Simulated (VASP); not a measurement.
Level of theory: HSE06 screened hybrid, VASP's PBE PAW potentials (set 64) (plane waves; VASP).

VASP ran on this input.

INCAR:
```
SYSTEM = La36FO53
PREC = Normal
ENCUT = 400
EDIFF = 1E-5
NELM = 50
ALGO = Normal
LREAL = Auto
LASPH = .TRUE.
ISMEAR = 0
SIGMA = 0.05
GGA = PE
LMAXMIX = 6
LWAVE = .FALSE.
LCHARG = .FALSE.
NELMIN = 4
ISYM = 0
ISPIN = 2
NUPDOWN = 1
LORBIT = 10
HFSCREEN = 0.2
AEXX = 0.25
LHFCALC = .TRUE.
PRECFOCK = Fast
ISIF = 0
```

POSCAR:
```
La36FO53
1
   11.8208521095     0.0000000000     0.0000000000
   -5.9104260547    10.2371572038     0.0000000000
    0.0000000000     0.0000000000    12.3173448209
La O F
36 53 1
Direct
  0.2188907415   0.1038590671   0.3736869722
  0.1114718947   0.2223597607   0.1239172865
  0.2226790399   0.1112658858   0.8764189567
  0.1047089493   0.2197263967   0.6274014749
  0.2183343036   0.4477246537   0.3730801848
  0.1100828429   0.5562184600   0.1220008057
  0.2220666877   0.4444669889   0.8767664556
  0.1106861853   0.5557049136   0.6242749673
  0.2219612724   0.7778477903   0.3762488467
  0.1104775479   0.8874460852   0.1221582140
  0.2222897414   0.7780600221   0.8755816371
  0.1109488012   0.8884713603   0.6243110874
  0.5557290453   0.1109351743   0.3762218657
  0.4442377803   0.2223219364   0.1240965754
  0.5562423986   0.1103941849   0.8779447458
  0.4475245717   0.2187796553   0.6267920343
  0.5628979953   0.4486886993   0.3733971641
  0.4444921549   0.5552502680   0.1236948795
  0.5552506063   0.4447473646   0.8762004112
  0.4478959986   0.5630285799   0.6272345745
  0.5556760114   0.7777871569   0.3760746785
  0.4441105743   0.8888800258   0.1246392690
  0.5568242506   0.7800883580   0.8780878849
  0.4451367541   0.8897095664   0.6239334726
  0.8889963443   0.1111340943   0.3762918258
  0.7781666174   0.2225292427   0.1247170637
  0.8873694605   0.1105265273   0.8780608994
  0.7777306721   0.2217962702   0.6239090322
  0.8891960426   0.4447435651   0.3762818416
  0.7794164917   0.5564343878   0.1219360592
  0.8887874099   0.4443519965   0.8755024820
  0.7779853558   0.5557038853   0.6239951114
  0.8889606938   0.7776786156   0.3762961820
  0.7778949933   0.8887077314   0.1246994680
  0.8886524669   0.7775392597   0.8754904033
  0.7774176524   0.8893060610   0.6239585520
  0.2211352772   0.1092642446   0.1777874685
  0.1143104907   0.2234835689   0.3259873233
  0.0006023401   0.0005186974   0.0003321628
  0.2231972999   0.1141474172   0.6744237556
  0.1094642104   0.2210325907   0.8234452827
  0.0004665643   0.0000407789   0.4995113806
  0.2215614419   0.4456294671   0.1770686669
  0.1115944545   0.5562397863   0.3222416480
  0.0001558992   0.3332876833   0.0001870887
  0.2241566944   0.4438821125   0.6748557662
  0.1126060156   0.5550914918   0.8232578803
  0.0003525945   0.3337682408   0.5001588873
  0.2231446183   0.7777867911   0.1768540876
  0.1103224605   0.8884378640   0.3223169604
  0.9997731909   0.6665214426   0.0005178088
  0.2236797907   0.7778395908   0.6763173791
  0.1115417369   0.8911254559   0.8230430942
  0.9999016372   0.6664993842   0.4999473994
  0.5550920394   0.1127513917   0.1777547862
  0.4431961536   0.2244719310   0.3266496765
  0.3333913826   0.0007199064   0.0000803863
  0.5561817031   0.1122516071   0.6773269138
  0.4460764952   0.2221694203   0.8226462002
  0.3330319900   0.9999756598   0.4997254725
  0.5575537956   0.4450880920   0.1774412224
  0.4423692543   0.5521974685   0.3259322075
  0.3335288710   0.3332721853   0.0002732010
  0.5522509865   0.4428525858   0.6736504636
  0.4451439820   0.5580114364   0.8231272505
  0.5539758233   0.7756510829   0.1772607381
  0.4435569204   0.8879368538   0.3235490218
  0.3332503212   0.6662918222   0.0001567067
  0.5549269417   0.7779650487   0.6775861522
  0.4432320142   0.8879581106   0.8232340782
  0.3335518763   0.6663279990   0.4998326669
  0.8910913031   0.1116651120   0.1776450176
  0.7776988473   0.2231177118   0.3237589202
  0.6667904767   0.0000730306   0.0000265982
  0.8895278021   0.1107331742   0.6775331113
  0.7777191780   0.2234321185   0.8232058937
  0.6668153825   0.0001293308   0.4999628952
  0.8878575021   0.4434778369   0.1769067505
  0.7779781937   0.5549878079   0.3223248166
  0.6661883694   0.3332747844   0.0002479363
  0.8873660079   0.4431166367   0.6765282010
  0.7751255004   0.5535737371   0.8227079776
  0.6668753390   0.3337699147   0.5002167552
  0.8889337279   0.7787786420   0.1769049055
  0.7789598378   0.8892710969   0.3234624906
  0.6664144194   0.6663212428   0.0002193636
  0.8888263149   0.7792097372   0.6762803732
  0.7792449531   0.8890341234   0.8232627773
  0.6665965001   0.6670349893   0.4992640540
  0.3316047269   0.3330057721   0.5008686133
```

KPOINTS:
```
Regular mesh
0
gamma
 1 1 1
0 0 0
```

POTCAR, in this order: La O F (PBE.64 set). Program: vasp_gam. Read from the step before: WAVECAR. The INCAR's line for the spin-polarised start is left out here.

Output of the run:

OSZICAR:
```
       N       E                     dE             d eps       ncg     rms          rms(c)
DAV:   1    -0.878130303687E+03   -0.87813E+03   -0.52229E+01  2896   0.269E+01    0.434E+00
DAV:   2    -0.877979474011E+03    0.15083E+00   -0.30011E+00  2992   0.557E+00    0.279E+00
DAV:   3    -0.877689826568E+03    0.28965E+00   -0.14887E+00  3080   0.316E+00    0.184E+00
DAV:   4    -0.877708375938E+03   -0.18549E-01   -0.30431E-01  3256   0.134E+00    0.133E+00
DAV:   5    -0.877696433126E+03    0.11943E-01   -0.64241E-02  3288   0.689E-01    0.619E-01
DAV:   6    -0.877696542340E+03   -0.10921E-03   -0.17073E-02  3192   0.320E-01    0.344E-01
DAV:   7    -0.877696192990E+03    0.34935E-03   -0.40892E-03  3400   0.193E-01    0.236E-01
DAV:   8    -0.877696170759E+03    0.22231E-04   -0.15426E-03  3424   0.106E-01    0.159E-01
DAV:   9    -0.877696181175E+03   -0.10416E-04   -0.39296E-04  3056   0.652E-02    0.101E-01
DAV:  10    -0.877696190955E+03   -0.97800E-05   -0.99831E-05  1992   0.342E-02
   1 F= -.87769619E+03 E0= -.87769619E+03  d E =-.648327E-06  mag=     1.0000
```

File OUTCAR:
```
------------------------ aborting loop because EDIFF is reached ----------------------------------------
  volume of cell :     1490.55
      direct lattice vectors                 reciprocal lattice vectors
    11.820852110  0.000000000  0.000000000     0.084596270  0.048841684  0.000000000
    -5.910426055 10.237157204  0.000000000     0.000000000  0.097683369  0.000000000
     0.000000000  0.000000000 12.317344821     0.000000000  0.000000000  0.081186328
 POSITION                                       TOTAL-FORCE (eV/Angst)
 -----------------------------------------------------------------------------------
      1.97362      1.06322      4.60283        -0.007810     -0.051407     -0.194562
      0.00345      2.27633      1.52633        -0.019453     -0.004402      0.195158
      1.97463      1.13905     10.79515         0.006528      0.015051     -0.216817
     -0.06093      2.24937      7.72792        -0.048672     -0.029167      0.196677
     -0.06535      4.58343      4.59536        -0.036890      0.017048     -0.166177
     -1.98622      5.69410      1.50273        -0.003481      0.000815      0.126810
     -0.00197      4.55008     10.79943         0.002402     -0.008333     -0.226643
     -1.97605      5.68884      7.68941        -0.011496     -0.015799      0.176577
     -1.97364      7.96295      4.63439         0.027002      0.029113     -0.120193
     -3.93925      9.08493      1.50466        -0.008681     -0.008382      0.128129
     -1.97101      7.96512     10.78484        -0.017833     -0.004489     -0.203190
     -3.93973      9.09542      7.68985         0.007983      0.009189      0.166181
      5.91352      1.13566      4.63405        -0.028837      0.004581     -0.153899
      3.93725      2.27594      1.52854         0.010264     -0.008074      0.198614
      5.92278      1.13012     10.81395         0.010429      0.002426     -0.161090
      3.99704      2.23968      7.72041         0.047485     -0.035848      0.214676
      4.00199      4.59330      4.59926         0.039950      0.016597     -0.182680
      1.97251      5.68418      1.52359         0.014401      0.015674      0.200631
      3.93489      4.55295     10.79246        -0.011814      0.009276     -0.215013
      1.96677      5.76381      7.72586         0.025220      0.025059      0.182400
      1.97151      7.96233      4.63224         0.021583     -0.002233     -0.148494
     -0.00389      9.09960      1.53522         0.025437      0.026396      0.165828
      1.97148      7.98589     10.81571         0.007929     -0.009665     -0.156895
      0.00333      9.10810      7.68520        -0.054481     -0.010677      0.159594
      9.85184      1.13770      4.63492        -0.005335      0.010995     -0.159948
      7.88335      2.27807      1.53618         0.006050     -0.031594      0.157336
      9.83620      1.13148     10.81538        -0.016478      0.007832     -0.157531
      7.88253      2.27056      7.68490         0.025509      0.047042      0.165580
      7.88243      4.55291      4.63479         0.011345     -0.032895     -0.118818
      5.92460      5.69631      1.50193        -0.007729      0.010873      0.140594
      7.87991      4.54890     10.78387         0.013561      0.013156     -0.192613
      5.91200      5.68883      7.68596        -0.005913      0.017726      0.181373
      5.91186      7.96122      4.63497        -0.051527     -0.005683     -0.124061
      3.94274      9.09784      1.53597        -0.024286      0.003384      0.154169
      5.90904      7.95979     10.78372         0.002092     -0.019043     -0.199494
      3.93356      9.10397      7.68551         0.041299     -0.045873      0.155375
      1.96821      1.11856      2.18987        -0.025497      0.005295     -0.058700
      0.03036      2.28784      4.01530         0.045687     -0.004461      0.062895
      0.00405      0.00531      0.00409         0.007690      0.012896      0.012764
      1.96372      1.16855      8.30711        -0.027585      0.025125     -0.084450
     -0.01244      2.26275     10.14266         0.009263     -0.015732      0.037445
      0.00527      0.00042      6.15265        -0.002857      0.004992     -0.001132
     -0.01481      4.56198      2.18102         0.026371      0.030217     -0.042983
     -1.96847      5.69431      3.96916         0.035971      0.006887      0.014418
     -1.96803      3.41192      0.00230         0.018847     -0.007988      0.011911
      0.02619      4.54409      8.31243         0.026516      0.020796     -0.075652
     -1.94973      5.68256     10.14035         0.061178      0.016023      0.012476
     -1.96854      3.41684      6.16063         0.012501     -0.005524     -0.018532
     -1.95929      7.96233      2.17837         0.015460     -0.029340     -0.060389
     -3.94694      9.09508      3.97009        -0.019091      0.048099      0.018658
      7.87875      6.82328      0.00638        -0.005813      0.011745      0.027818
     -1.95328      7.96287      8.33043         0.017489     -0.035444     -0.044381
     -3.94841      9.12259     10.13771        -0.031602      0.044811      0.017851
      7.88039      6.82306      6.15802         0.000735      0.010194      0.003581
      5.89525      1.15425      2.18947        -0.021105      0.036204     -0.024837
      3.91223      2.29795      4.02346         0.017578      0.039027      0.059389
      3.93672      0.00737      0.00099        -0.010473      0.009940      0.014426
      5.91109      1.14914      8.34287        -0.024601      0.041598     -0.018685
      3.95989      2.27438     10.13282         0.015157      0.024124      0.055584
     -1.97356     10.23691      6.15529        -0.009755      0.002651     -0.000563
      3.96010      4.55644      2.18560        -0.012185     -0.021683     -0.046025
      1.96546      5.65293      4.01462        -0.025550     -0.022317      0.054881
      1.97281      3.41176      0.00337        -0.001467     -0.001964      0.021025
      3.91063      4.53355      8.29759        -0.005443     -0.042772     -0.067491
      1.96390      5.71245     10.13874        -0.028184     -0.015542      0.058012
      1.96404      7.94046      2.18338        -0.043372     -0.040210     -0.007010
     -0.00486      9.08995      3.98526         0.010205     -0.025435      0.043891
      0.00123      6.82093      0.00193         0.003025     -0.005591      0.010552
      1.96160      7.96415      8.34606        -0.045579     -0.035537     -0.009903
     -0.00883      9.09017     10.14006         0.028975     -0.018873      0.084044
      0.00459      6.82130      6.15661        -0.006762     -0.001148     -0.003453
      9.87347      1.14313      2.18811         0.044166      0.006115     -0.026083
      7.87434      2.28409      3.98785        -0.024001      0.012024      0.040285
      7.88160      0.00075      0.00033         0.002120     -0.000897     -0.014122
      9.86050      1.13359      8.34541         0.039066     -0.007690     -0.016877
      7.87272      2.28731     10.13971        -0.034245     -0.015579      0.079658
      7.88156      0.00132      6.15822         0.002415     -0.001209     -0.012535
      7.87409      4.53995      2.17902        -0.014192      0.010637     -0.054948
      5.91615      5.68150      3.97019        -0.019067     -0.037848      0.021193
      5.90512      3.41179      0.00305        -0.015260     -0.002541      0.006823
      7.87041      4.53625      8.33303        -0.019969      0.011599     -0.056744
      5.89079      5.66702     10.13358        -0.015982     -0.048804      0.025041
      5.91031      3.41686      6.16134        -0.005177      0.001430     -0.020198
      5.90504      7.97248      2.17900         0.024834      0.014295     -0.054979
      3.95200      9.10361      3.98420         0.007116      0.006055      0.044236
      3.93934      6.82124      0.00270        -0.002421     -0.006052      0.004473
      5.90122      7.97689      8.32998         0.020112      0.015592     -0.050310
      3.95677      9.10118     10.14041        -0.006458      0.032681      0.084639
      3.93728      6.82854      6.14961         0.005162     -0.001225      0.001599
      1.95164      3.40903      6.16937         0.020301     -0.008316     -0.026169
 -----------------------------------------------------------------------------------
    total drift:                               -0.001194     -0.002536     -0.015641
  FREE ENERGIE OF THE ION-ELECTRON SYSTEM (eV)
  ---------------------------------------------------
  free  energy   TOTEN  =      -877.6961909550 eV

  energy  without entropy=     -877.6961903067  energy(sigma->0) =     -877.69619063

  exchange ACFDT corr.  =         0.00000000  see jH, gK, PRB 81, 115126

 total charge

...
```
(Selected blocks of OUTCAR.)

This is a single-point run: the ions were held fixed, and forces of up to 0.23 eV/Å remain at this level.  The supercell is sampled at Γ alone, which is coarse: total energies, pressure and levels can be off, energies of defects by several tenths of an eV. The run has a spin-polarised start.

The cell is a supercell of trigonal La2O3 (P-3m1) in which one O is replaced by F (F_O4), in the neutral state. The cell's shape comes from a PBE relaxation.
